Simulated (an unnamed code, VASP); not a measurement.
# SnSe2: VASP beside the unnamed code

One calculation is typed for both programs; each brings its own data sets. How far apart do they land? The cell is taken from a series of runs on this material, whose earlier steps may have relaxed, scaled, displaced or heated it; both programs get it as it stands.

Method: plane waves, with VASP 6.6.1 beside it; PBE, in the unnamed code.

### Step 1. The starting structure

The cell holds 3 atoms: 1 Sn and 2 Se. Its edges and angles: a = 4.062 Å, b = 3.918 Å, c = 29.927 Å, α = 90.0°, β = 90.0°, γ = 121.2°. Vacuum lies along c.

### Step 2. The unnamed code: zone-centre phonons, PBE, pair 1

The unnamed code runs on its PAW soft_1 files.

Second derivatives magnify differences that forces hide, and they need a tight electronic threshold.

input.yaml reads:

```yaml
crystal:
  lattice:
    - [4.0617443769, 0.0, 0.0]
    - [-2.0308721884, 3.350070299, 0.0]
    - [0.0, 0.0, 29.9272]
  atoms:
    - { symbol: Sn, position: [0.0, 0.0, 0.3341441899] }
    - { symbol: Se, position: [0.3329774607, 0.6659549214, 0.386401134] }
    - { symbol: Se, position: [0.6670225393, 0.3340450786, 0.2818872458] }
  periodic: [true, true, false]
kpoints:
  mp_grid: { grid: [9, 9, 1] }
hamiltonian:
  xc: pbe
  pseudopotentials: { kind: paw, paw: { folder: soft_1 } }
scf:
  occupations: { method: fixed }
output:
  eigenvalues: true
phonons:
  method: dfpt
```

Launch:

```sh
> dft run input.yaml --threads 4 --pin off --max-ram 16384MiB --backend cpu --events-out ev --progress --plain --runs-dir out
```

Numbers of over 12 decimals in the logs are rounded to 6 here.

The program printed:

```text
Warning: crystal.symmetry: narrowed to the stabiliser of the run's FFT grids — unitary ops 4 → 2. A phonons.method: dfpt run fills in the rows of the dynamical matrix that it does not solve by its symmetry operations, which is exact only for operations that map its FFT grids onto themselves: filled in by any other, the frequencies could depend on the order in which like atoms are typed, or, by more than the grids' own error, on where the crystal sits among the grids' points. Excluded: 2 operations. The run can therefore solve more perturbations, solve them on more k-points, or both, and cost more. [rest of the remark cut]
Engine: dft, aarch64-unknown-linux-gnu
Pseudopotentials: kind: paw
Pseudopotential: Sn, paw, valence charge 14, recommended cutoff 420 eV (normal), soft_1/Sn.paw
Pseudopotential: Se, paw, valence charge 16, recommended cutoff 420 eV (normal), soft_1/Se.paw
Functional definition: PBE
  parameter kappa = 0.804
  parameter beta = 0.066725
  exchange = pbe_x(kappa = kappa, mu = beta*pi^2/3)
  correlation = pbe_c(beta = beta)
Crystal: 3 atoms, lattice volume = 407.223 Å³
Basis set: ecut = 420 eV, 8009 PW (Γ), exchange–correlation on 60×60×432 points (8 copies of the dense FFT grid, shifted against one another)
Bands: 28, of which v1, the nominal top of the filled ones, is band 23 counted from 1 (22 counted from 0)
Symmetry: 4 space group operations
k-points: 25 of 81 (irreducible under 2 space group operations, time reversal used)
Non-local potential: Sn, projectors of the file, l = 0: 2, l = 1: 2, l = 2: 2, l = 3: 1
Non-local potential: Se, projectors of the file, l = 0: 2, l = 1: 2, l = 2: 3, l = 3: 1
PAW form: soft (Blöchl's): semilocal exchange-correlation on the pseudo side does not see the compensation charge
PAW one-centre angular grid: Sn, 590 points (default); XC on 64 Gauss nodes
PAW one-centre angular grid: Se, 590 points (default); XC on 64 Gauss nodes
Initial density: superposition of atomic densities (neutral atoms: chi_scale 0, normalization atom)
Initial wavefunctions: pseudopotential atomic-orbital guess
Functional: x = pbe(κ = 0.804, μ = 0.219515), c = pbe(β = 0.066725)
iter 1 solved again at ethr=2.45e-3 eV; its pass at ethr=3.10e-3 eV (dr2=1.13e0 eV) is discarded
SCF iter   1: F=—  HF=-16963.734639 eV  |F-HF|=—  |Δ(HF+E_count)|=         —  Δρ=1.31e-2  dr2=1.13e0  ethr=2.45e-3  ⟨swp⟩=1.3  Hψ=3780  notcnv=0  defer=65
preconditioner: auto → Resta (q_TF=auto, 1.897 Å⁻¹)  ε∞=1.6  [insulator: Δε(μ)=1.036 eV  Ē_g=9.815 eV  n_scr=44 (ndim 8)  ℏωp=7.4 eV  f_vac=0.769  ε∞_Penn≈1.6  vacuum switching on, ρ_ref=7.0e-3 e/Å³]
SCF iter   2: F=—  HF=-16963.448117 eV  |F-HF|=—  |Δ(HF+E_count)|=   2.87e-1  Δρ=5.71e-3  dr2=1.41e-1  ethr=2.45e-3  ⟨swp⟩=4.2  Hψ=1191  notcnv=0  defer=72
SCF iter   3: F=—  HF=-16963.431075 eV  |F-HF|=—  |Δ(HF+E_count)|=   1.70e-2  Δρ=2.88e-3  dr2=2.88e-2  ethr=3.06e-4  ⟨swp⟩=4.2  Hψ=1632  notcnv=0  defer=74
SCF iter   4: F=—  HF=-16963.430373 eV  |F-HF|=—  |Δ(HF+E_count)|=   7.03e-4  Δρ=6.87e-4  dr2=1.67e-3  ethr=6.27e-5  ⟨swp⟩=3.1  Hψ=943  notcnv=0  defer=75
SCF iter   5: F=—  HF=-16963.430626 eV  |F-HF|=—  |Δ(HF+E_count)|=   2.54e-4  Δρ=1.23e-4  dr2=7.00e-5  ethr=3.63e-6  ⟨swp⟩=3.0  Hψ=1108  notcnv=0  defer=75
SCF iter   6: F=—  HF=-16963.430652 eV  |F-HF|=—  |Δ(HF+E_count)|=   2.54e-5  Δρ=3.69e-5  dr2=4.58e-6  ethr=1.52e-7  ⟨swp⟩=3.3  Hψ=1291  notcnv=0  defer=75
SCF iter   7: F=—  HF=-16963.430696 eV  |F-HF|=—  |Δ(HF+E_count)|=   4.46e-5  Δρ=9.72e-6  dr2=2.27e-7  ethr=9.95e-9  ⟨swp⟩=3.3  Hψ=1388  notcnv=0  defer=74
SCF iter   8: F=—  HF=-16963.430697 eV  |F-HF|=—  |Δ(HF+E_count)|=   3.12e-7  Δρ=1.23e-6  dr2=3.65e-9  ethr=4.94e-10  ⟨swp⟩=3.5  Hψ=1483  notcnv=0  defer=74
SCF iter   9: F=—  HF=-16963.430697 eV  |F-HF|=—  |Δ(HF+E_count)|=   1.11e-8  Δρ=2.07e-7  dr2=2.48e-10  ethr=7.93e-12  ⟨swp⟩=3.3  Hψ=1256  notcnv=0  defer=74
SCF iter  10: F=-16963.430697 eV  HF=-16963.430697 eV  |F-HF|=5.82e-11  |Δ(HF+E_count)|=  9.31e-10  Δρ=4.88e-8  dr2=1.26e-11  ethr=1.00e-12  ⟨swp⟩=28.2  Hψ=6697  notcnv=0
SCF 1 converged in 10 iterations: F = -16963.430697 eV  dr2 = 1.26e-11
  greatest PAW one-centre occupation: 1.000 electrons in one spin orbital (limit 2), on the Se atom at site 2 (counted from 0), in its partial waves of l = 2
DFPT response loops at Γ: preconditioner auto → none (the input reference at scf.mixing.eps_inf says where Resta's filter doesn't serve); β = 0.50; Broyden in place of MSR1
SCF converged after 10 iterations
Free energy (F): -16963.430697 eV
Harris-Foulkes:  -16963.430697 eV  (|F-HF|=5.82e-11)
Internal energy: -16963.430697 eV  (E = F + TS)
E sigma→0 (E₀):  -16963.430697 eV
Fermi energy:    -6.211757 eV
--- Per-component energies (eV) ---
  E_band       = -1501.743840
  E_kinetic    = 387.038124
  E_local      = -89308.578843  (includes V_loc(G=0)·N_el)
  E_nonlocal   = -563.655578
  E_hartree    = 44472.562126
  E_xc         = -294.008175
  E_vxc        = -258.348437  (∫ρ·V_xc dr)
  E_paw        = -8631.805816  (= ΣΔE_a)
  E_vpaw       = -703.323096  (= ΣTr[D̂ρ^β])
  E_aug_tail   = -0.000443  (compensation charges beyond the density's cutoff)
  E_ewald      = 36975.017908
  E_smearing   = -0.000000  (= −TS)
  E_closure    = 0.000000  (closes the sum)
  Σ components = -16963.430697   (vs F -16963.430697, Δ=0.00e0)
--- Band table (eV; the first three rows and the last of 25) ---
  k-point 0: bands = [... 19 lower, -6.7918, -6.5901, -6.4545, -6.2867, -4.8971, -3.4006, -1.9824 (-1.9824°), -1.4849, ... 1 higher]
  k-point 1: bands = [... 19 lower, -7.1943, -6.9046, -6.8017, -6.3387, -4.3600, -2.9138, -1.6943 (-1.6943°), -1.5558, ... 1 higher]
  k-point 2: bands = [... 19 lower, -7.7920, -7.6303, -6.7774, -6.3870, -4.4049, -2.4976, -1.1224 (-1.1224°), -0.7439, ... 1 higher]
  k-point 24: bands = [... 19 lower, -8.9937, -8.1696, -7.1561, -6.4015, -4.1223, -1.2635, -0.5862, -0.2707, ... 1 higher]
  ° read free of the cell's end (the report's vacuum.weakly_bound_levels)
--- Phonons (Γ-DFPT): 9 representative perturbations + reference, on 25 of 81 k-points (Σ response iterations 32) ---
  ASR residual: 5.112e-5 → 0.000e0 eV/Å²; symmetrization residual: 3.688e-5 eV/Å²
  The last average, over the group as it would stand without the narrowing to the FFT grids, took up to 1.465e-5 eV/Å² of the zone centre's force constants
  ASR residual per site (eV/Å²): 5.11e-5 3.34e-5 1.69e-5
  Γ frequencies (cm⁻¹): 0.00 0.00 0.00 101.10 104.90 115.67 139.77 167.86 237.23
  non-analytic LO–TO correction: not included (Born effective charges unavailable; polar crystals: no LO–TO splitting at Γ)
```

The job ended after 71 s (4 threads of Arm Neoverse V2, shared host; peak memory 1.5 GiB).

(Part 1 of 3 ends here.)

[Lines on the potential files, build, host, timing and source positions are cut from VASP's logs without a mark.]

[Logs are printed without paths, hosts, clocks, repeated set-up lines and the standing remarks that a program may print on its own settings, such as how far it seeks lower states.]

[Hosts, paths, dates, database ids (printed as entryN), source tags and the programs' standing remarks are cut or masked in the printed files.]

[VASP runs that did not converge can be left out without a line of their own.]
